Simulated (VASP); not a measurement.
## From one sheet to two: SnSe monolayer

Aim: relax SnSe monolayer, place its levels against the vacuum, then find how two sheets stack and bind.

Program: VASP 6.6.1. Level of theory: optB86b-vdW; plane waves and PAW (Sn, Se), in the first sound run; inputs show where later runs differ. Results are calculated unless marked as measured.

### 1. The starting structure

The cell holds 4 atoms: 2 Sn and 2 Se. Cell: a = 4.400 Å, b = 4.290 Å, c = 22.000 Å, α = 90.0°, β = 90.0°, γ = 90.0°. Vacuum lies along c.

### 2. Relaxing the monolayer

The sheet's cell relaxes in its plane with the atoms, while the vacuum is kept.

File INCAR:

```
SYSTEM = SnSe
PREC = Normal
ENCUT = 350
EDIFF = 1E-06
NELM = 120
ISMEAR = 0
SIGMA = 0.03
LREAL = .FALSE.
ALGO = Normal
GGA = MK
AGGAC = 0
LUSE_VDW = .TRUE.
PARAM1 = 0.1234
PARAM2 = 1
LASPH = .TRUE.
NBANDS = 16
LORBIT = 11
LWAVE = .FALSE.
LCHARG = .FALSE.
KPAR = 4
IBRION = 2
NSW = 50
ISIF = 3
EDIFFG = -0.015
POTIM = 0.4
IDIPOL = 3
LDIPOL = .TRUE.
DIPOL = 0.5 0.5 0.5
LATTICE_CONSTRAINTS = .TRUE. .TRUE. .FALSE.
```

File POSCAR:

```
SnSe
1.0
    4.4000000000      0.0000000000      0.0000000000
    0.0000000000      4.2900000000      0.0000000000
    0.0000000000      0.0000000000     22.0000000000
Sn Se
2 2
Direct
    0.1200000000      0.0000000000      0.5659090909
    0.6200000000      0.5000000000      0.4340909091
    0.5000000000      0.5000000000      0.5568181818
    0.0000000000      0.0000000000      0.4431818182
```

File KPOINTS:

```
Automatic mesh
0
Gamma
7 7 1
0 0 0
```

Potentials, in the order of the species: Sn and Se (PBE family, release 64).

Started as:

```
mpirun -np 4 vasp_std
```

The log of the run:

```text
[banner, memory and clock lines left out]
running    4 mpi-ranks, on    1 nodes
 distrk:  each k-point on    1 cores,    4 groups
 distr:  one band on    1 cores,    1 groups

 POSCAR found type information on POSCAR SnSe
 POSCAR found :  2 types and       4 ions
|                                                                             |
|               ----> ADVICE to this user running VASP <----                  |
|                                                                             |
|     You have switched on vdW-DFT.                                           |
|     This routine was written and supplied by Jiri Klimes. We recommend      |
|     that you carefully read and cite the following publications:            |
|       J. Klimes, D.R. Bowler, A. Michelides                                 |
|          J. Phys.: Cond Matt. 22 022201 (2010)                              |
|       J. Klimes, D.R. Bowler, A. Michelides                                 |
|          Phys. Rev. B. 83, 195131 (2011)                                    |
|     and references therein.                                                 |
|                                                                             |

|                                                                             |
|               ----> ADVICE to this user running VASP <----                  |
|                                                                             |
|     You enforced a specific xc type in the INCAR file but a different       |
|     [... a line on the potential file left out ...]
|     I HOPE YOU KNOW WHAT YOU ARE DOING!                                     |
|                                                                             |

 LDA part: xc-table for (Slater+PW92), standard interpolation
 POSCAR, INCAR and KPOINTS ok, starting setup
 FFT: planning ... GRIDC
 FFT: planning ... GRID_SOFT
 FFT: planning ... GRID
 WAVECAR not read
 entering main loop
       N       E                     dE             d eps       ncg     rms          rms(c)
DAV:   1     0.128718612091E+03    0.12872E+03   -0.47614E+03   512   0.620E+02
DAV:   2     0.953125217829E+01   -0.11919E+03   -0.11392E+03   792   0.125E+02
DAV:   3    -0.768587202354E+01   -0.17217E+02   -0.17070E+02   680   0.587E+01
DAV:   4    -0.814221740838E+01   -0.45635E+00   -0.45471E+00   680   0.117E+01
DAV:   5    -0.815135644909E+01   -0.91390E-02   -0.91332E-02   648   0.151E+00    0.477E+00
DAV:   6    -0.767348564561E+01    0.47787E+00   -0.96361E-01   656   0.434E+00    0.292E+00
DAV:   7    -0.764244903661E+01    0.31037E-01   -0.29425E-01   720   0.241E+00    0.107E+00
DAV:   8    -0.763280687814E+01    0.96422E-02   -0.34027E-02   728   0.875E-01    0.189E-01
DAV:   9    -0.762976058387E+01    0.30463E-02   -0.58342E-03   744   0.395E-01    0.833E-02
DAV:  10    -0.762713514431E+01    0.26254E-02   -0.16648E-03   728   0.162E-01    0.426E-02
DAV:  11    -0.762533746750E+01    0.17977E-02   -0.95562E-04   744   0.113E-01    0.280E-02
DAV:  12    -0.762476636337E+01    0.57110E-03   -0.41469E-04   544   0.111E-01    0.142E-02
DAV:  13    -0.762454608335E+01    0.22028E-03   -0.12196E-04   608   0.809E-02    0.114E-02
DAV:  14    -0.762450209686E+01    0.43986E-04   -0.16134E-04   512   0.834E-02    0.342E-03
DAV:  15    -0.762460156536E+01   -0.99469E-04   -0.12034E-05   648   0.227E-02    0.215E-03
DAV:  16    -0.762467443423E+01   -0.72869E-04   -0.18665E-05   632   0.182E-02    0.899E-04
DAV:  17    -0.762469898432E+01   -0.24550E-04   -0.13107E-06   616   0.482E-03    0.469E-04
DAV:  18    -0.762471121965E+01   -0.12235E-04   -0.17746E-06   528   0.462E-03    0.327E-04
DAV:  19    -0.762471282874E+01   -0.16091E-05   -0.32993E-07   552   0.190E-03    0.102E-04
DAV:  20    -0.762471199510E+01    0.83364E-06   -0.46461E-07   488   0.200E-03
   1 F= -.76247120E+01 E0= -.76247120E+01  d E =-.762471E+01
 curvature:   0.00 expect dE= 0.000E+00 dE for cont linesearch  0.000E+00
 trial: gam= 0.00000 g(F)=  0.813E-01 g(S)=  0.566E-01 ort = 0.000E+00 (trialstep = 0.100E+01)
 search vector abs. value=  0.138E+00
 bond charge predicted
       N       E                     dE             d eps       ncg     rms          rms(c)
DAV:   1    -0.776367595283E+01   -0.13896E+00   -0.34196E+00   616   0.975E+00    0.133E+00
DAV:   2    -0.771525955042E+01    0.48416E-01   -0.24138E-01   584   0.259E+00    0.613E-01
DAV:   3    -0.770544222446E+01    0.98173E-02   -0.35690E-02   720   0.904E-01    0.228E-01
DAV:   4    -0.770340557463E+01    0.20366E-02   -0.22301E-03   584   0.263E-01    0.104E-01
DAV:   5    -0.770301460703E+01    0.39097E-03   -0.10460E-03   584   0.165E-01    0.491E-02
DAV:   6    -0.770305757094E+01   -0.42964E-04   -0.66279E-05   672   0.427E-02    0.198E-02
DAV:   7    -0.770307308870E+01   -0.15518E-04   -0.30833E-05   680   0.298E-02    0.377E-03
DAV:   8    -0.770307839733E+01   -0.53086E-05   -0.38044E-06   712   0.892E-03    0.218E-03
DAV:   9    -0.770308109777E+01   -0.27004E-05   -0.74144E-07   552   0.375E-03    0.601E-04
DAV:  10    -0.770308181456E+01   -0.71679E-06   -0.29501E-07   552   0.232E-03
   2 F= -.77030818E+01 E0= -.77030818E+01  d E =-.783698E-01
[... from here on, the cycles between the ionic steps are left out ...]
   3 F= -.77055659E+01 E0= -.77055659E+01  d E =-.808539E-01
   4 F= -.77335336E+01 E0= -.77335336E+01  d E =-.279677E-01
   5 F= -.77708793E+01 E0= -.77708793E+01  d E =-.653134E-01
   6 F= -.77716289E+01 E0= -.77716289E+01  d E =-.660631E-01
   7 F= -.77775954E+01 E0= -.77775954E+01  d E =-.596644E-02
   8 F= -.77804709E+01 E0= -.77804709E+01  d E =-.884196E-02
   9 F= -.77811338E+01 E0= -.77811338E+01  d E =-.950490E-02
  10 F= -.77854041E+01 E0= -.77854041E+01  d E =-.427024E-02
  11 F= -.77869739E+01 E0= -.77869739E+01  d E =-.584011E-02
  12 F= -.77906307E+01 E0= -.77906307E+01  d E =-.365676E-02
  13 F= -.77935496E+01 E0= -.77935496E+01  d E =-.657564E-02
  14 F= -.77943500E+01 E0= -.77943500E+01  d E =-.800456E-03
  15 F= -.77948515E+01 E0= -.77948515E+01  d E =-.130193E-02
  16 F= -.77954047E+01 E0= -.77954047E+01  d E =-.553231E-03
  17 F= -.77961025E+01 E0= -.77961025E+01  d E =-.125099E-02
  18 F= -.77967617E+01 E0= -.77967617E+01  d E =-.659144E-03
  19 F= -.77971945E+01 E0= -.77971945E+01  d E =-.109202E-02
  20 F= -.77972156E+01 E0= -.77972156E+01  d E =-.111306E-02
  21 F= -.77974621E+01 E0= -.77974621E+01  d E =-.246553E-03
  22 F= -.77976028E+01 E0= -.77976028E+01  d E =-.387187E-03
  23 F= -.77977836E+01 E0= -.77977836E+01  d E =-.180808E-03
 trial-energy change:   -0.000181  1 .order   -0.000185   -0.000312   -0.000057
 step:   2.3303(harm=  2.3303)  dis= 0.00560  next Energy=    -7.797794 (dE=-0.191E-03)
 bond charge predicted
       N       E                     dE             d eps       ncg     rms          rms(c)
DAV:   1    -0.779779312010E+01   -0.10515E-04   -0.16209E-03   592   0.205E-01    0.169E-02
DAV:   2    -0.779779243705E+01    0.68304E-06   -0.69859E-05   656   0.438E-02    0.912E-03
DAV:   3    -0.779779188224E+01    0.55481E-06   -0.25425E-06   496   0.895E-03
  24 F= -.77977919E+01 E0= -.77977919E+01  d E =-.189127E-03
 curvature:  -4.16 expect dE=-0.119E-03 dE for cont linesearch -0.532E-06
 trial: gam= 0.11683 g(F)=  0.145E-04 g(S)=  0.140E-04 ort = 0.865E-05 (trialstep = 0.199E+01)
 search vector abs. value=  0.385E-04
 reached required accuracy - stopping structural energy minimisation
```

Elapsed: 10 min, on 4 MPI ranks of AMD EPYC 9R45, shared host; peak memory 1.9 GiB.

The logs omit lines about the potential files and the build; timing stands in the text.

OUTCAR, selected parts (step 2):

```text
ion  position               nearest neighbor table
   1  0.120  0.000  0.566-   3 2.73   3 2.73   4 2.75
   2  0.620  0.500  0.434-   4 2.73   4 2.73   3 2.75
   3  0.500  0.500  0.557-   1 2.73   1 2.73   2 2.75
   4  0.000  0.000  0.443-   2 2.73   2 2.73   1 2.75

  LATTYP: Found a simple orthorhombic cell.
 ALAT       =     4.2900000000
 B/A-ratio  =     1.0256410256
 C/A-ratio  =     5.1282051282

 Subroutine GETGRP returns: Found  4 space group operations
 (whereof  2 operations were pure point group operations)

The static configuration has the point symmetry C_1h.
 The point group associated with its full space group is C_2v.

 Found     16 irreducible k-points:

   k-points           NKPTS =     16   k-points in BZ     NKDIM =     16   number of bands    NBANDS=     16

   dimension x,y,z NGX =    20 NGY =   20 NGZ =  108
   dimension x,y,z NGXF=    40 NGYF=   40 NGZF=  216

   ENCUT  =  350.0 eV  25.72 Ry    5.07 a.u.   6.71  6.54 33.56*2*pi/ulx,y,z

   NELECT =      20.0000    total number of electrons

 k-points in reciprocal lattice and weights: Automatic mesh
   0.00000000  0.00000000  0.00000000       0.020
   0.14285714  0.00000000  0.00000000       0.041
   0.28571429  0.00000000  0.00000000       0.041
   0.42857143  0.00000000  0.00000000       0.041
   0.00000000  0.14285714  0.00000000       0.041
   0.14285714  0.14285714  0.00000000       0.082
   0.28571429  0.14285714  0.00000000       0.082
   0.42857143  0.14285714  0.00000000       0.082
   0.00000000  0.28571429  0.00000000       0.041
[...]
0.28571429  0.42857143  0.00000000       0.082
   0.42857143  0.42857143  0.00000000       0.082

 dipolmoment           0.000000      0.000000      0.000000 electrons x Angstroem

 average (electrostatic) potential at core
       1 -51.3601       2 -51.3601       3 -60.1317       4 -60.1317

 E-fermi :  -2.0640

 k-point     1 :       0.0000    0.0000    0.0000
  band No.  band energies     occupation
    ...
      6      -5.3512      2.00000
      7      -5.3477      2.00000
      8      -4.1130      2.00000
      9      -4.1016      2.00000
     10      -2.7386      2.00000
     11      -0.9689      0.00000
     12       1.1195      0.00000
     13       1.3641      0.00000
     14       1.9129      0.00000
     15       1.9449      0.00000
    ...

 k-point     2 :       0.1429    0.0000    0.0000
  band No.  band energies     occupation
    ...
      6      -5.1975      2.00000
      7      -5.0636      2.00000
      8      -4.0053      2.00000
      9      -3.6402      2.00000
     10      -2.8279      2.00000
     11      -0.8894      0.00000
     12       0.9420      0.00000
     13       1.3295      0.00000
     14       1.3618      0.00000
     15       1.5717      0.00000
    ...

 k-point     3 :       0.2857    0.0000    0.0000
  band No.  band energies     occupation
    ...
      6      -4.7724      2.00000
      7      -4.5085      2.00000
      8      -3.7680      2.00000
      9      -3.0900      2.00000
     10      -2.7484      2.00000
     11      -0.5553      0.00000
     12      -0.4411      0.00000
     13       0.2088      0.00000
     14       0.9247      0.00000
     15       1.2297      0.00000
    ...

Total vdW correction in eV:      6.4285904

  Total        0.0371088      0.0086395     -0.0742269      0.0000000      0.0000000      0.0000000
  in kB        0.1473261      0.0342999     -0.2946889      0.0000000      0.0000000      0.0000000
  external PRESSURE =      -0.0376876 kB  Pullay stress =       0.0000000 kB

  energy-cutoff  :      350.00
  volume of cell :      403.56
      direct lattice vectors                 reciprocal lattice vectors
     4.296665112  0.000000000  0.000000000     0.232738641  0.000000000  0.000000000
     0.000000000  4.269273894  0.000000000     0.000000000  0.234231868  0.000000000
     0.000000000  0.000000000 22.000000000     0.000000000  0.000000000  0.045454545

 POSITION                                       TOTAL-FORCE (eV/Angst)
 -----------------------------------------------------------------------------------
      0.32279      0.00000     12.40606        -0.000656      0.000000     -0.012448
      2.47112      2.13464      9.59394        -0.000656      0.000000      0.012448
      2.34114      2.13464     12.30796         0.000656      0.000000     -0.005687
      0.19281      0.00000      9.69204         0.000656      0.000000      0.005687
 -----------------------------------------------------------------------------------
    total drift:                               -0.000815     -0.000000     -0.000002

  FREE ENERGIE OF THE ION-ELECTRON SYSTEM (eV)
  ---------------------------------------------------
  free  energy   TOTEN  =        -7.7977918822 eV

  energy  without entropy=       -7.7977918822  energy(sigma->0) =       -7.79779188

Total vdW correction in eV:      6.4286788

 reached required accuracy - stopping structural energy minimisation

 vacuum level on the upper side and lower side of the slab         1.651         1.651

 total charge
# of ion       s       p       d       tot
------------------------------------------
    1        1.614   1.040   0.119   2.773
    2        1.614   1.040   0.119   2.773
    3        1.475   2.323   0.022   3.819
    4        1.475   2.323   0.022   3.819
--------------------------------------------------
tot          6.177   6.725   0.283  13.185

[... 3 further parts left out ...]
```

The gap is read on the k-mesh alone, so it is an upper bound where the band edges lie off the mesh. The PAW data sets were made with PBE, which is usual practice but a small mismatch for other functionals. The data set Sn keeps the semicore shell frozen, which is cheaper and a little less accurate. The run keeps the 4 symmetry operations of its start, so it cannot find a distortion of lower symmetry.

The steps of the relaxation (22 of 24):

| step | energy less that of the first step (eV) | largest force (eV/Å) | pressure (GPa) | volume (Å³) |
| --- | --- | --- | --- | --- |
| 1 | 0.0000 | 0.7280 | 0.45 | 415.27 |
| 2 | -0.0784 | 0.3259 | -0.16 | 428.90 |
| 3 | -0.0809 | 0.2610 | -0.28 | 431.84 |
| 4 | -0.1088 | 0.2064 | -0.19 | 427.16 |
| 5 | -0.1462 | 0.1465 | 0.05 | 414.83 |
| 6 | -0.1469 | 0.1550 | 0.10 | 412.69 |
| 8 | -0.1558 | 0.1461 | -0.19 | 410.76 |
| 9 | -0.1564 | 0.0954 | -0.13 | 411.16 |
| 10 | -0.1607 | 0.0993 | -0.06 | 407.58 |
| 11 | -0.1623 | 0.1053 | 0.01 | 404.24 |
| 12 | -0.1659 | 0.0892 | -0.01 | 404.63 |
| 13 | -0.1688 | 0.0546 | -0.03 | 405.33 |
| 14 | -0.1696 | 0.0384 | 0.00 | 404.75 |
| 15 | -0.1701 | 0.0698 | 0.06 | 403.81 |
| 16 | -0.1707 | 0.0663 | 0.04 | 404.23 |
| 17 | -0.1714 | 0.0585 | -0.01 | 405.47 |
| 19 | -0.1725 | 0.0162 | 0.01 | 403.69 |
| 20 | -0.1725 | 0.0147 | 0.01 | 403.43 |
| 21 | -0.1728 | 0.0221 | -0.01 | 403.72 |
| 22 | -0.1729 | 0.0330 | -0.03 | 404.16 |
| 23 | -0.1731 | 0.0163 | -0.01 | 403.67 |
| 24 | -0.1731 | 0.0125 | 0.00 | 403.56 |

| cell as run | before | after | change |
| --- | --- | --- | --- |
| a (Å) | 4.400 | 4.297 | -2.3 % |
| b (Å) | 4.290 | 4.269 | -0.5 % |

The atoms that moved most (Å, along periodic axes as changes of fractional coordinates times the final cell, across vacuum about the mean position):

| atom | dx | dy | dz | length |
| --- | --- | --- | --- | --- |
| Se4 | 0.193 | 0.000 | -0.058 | 0.201 |
| Se3 | 0.193 | 0.000 | 0.058 | 0.201 |
| Sn1 | -0.193 | 0.000 | -0.044 | 0.198 |
| Sn2 | -0.193 | 0.000 | 0.044 | 0.198 |

Final coordinates:

```xyz
4
Lattice="4.2967 0.0000 0.0000 0.0000 4.2693 0.0000 0.0000 0.0000 22.0000" Properties=species:S:1:pos:R:3
Sn    0.3228    0.0000   12.4061
Sn    2.4711    2.1346    9.5939
Se    2.3411    2.1346   12.3080
Se    0.1928    0.0000    9.6920
```

This step gave:

```
electronic cycles              : 185
electrons                      : 20
free energy (TOTEN)            : -7.798 eV
Fermi energy                   : -2.064 eV
metallic                       : no
dipole moment                  : 0, 0, 0 e·Å
gap on the k-mesh              : 0.9411 eV
least direct gap on the k-mesh : 0.9437 eV
```

The run ended after 24 ionic steps, 0.173 eV below its first step, once forces and stress met EDIFFG = -0.015.

(Part 1 of 7 ends here.)

[Lines on the potential files, build, host, timing and source positions are cut from VASP's logs without a mark.]

[Logs are printed without paths, hosts, clocks, repeated set-up lines and the standing remarks that a program may print on its own settings, such as how far it seeks lower states.]

[Hosts, paths, dates, database ids (printed as entryN), source tags and the programs' standing remarks are cut or masked in the printed files.]

[Runs that stopped without an error message from VASP are left out.]

[In band tables of VASP the shares of atoms and orbitals are scaled to a sum of 1 inside the atoms' spheres.]
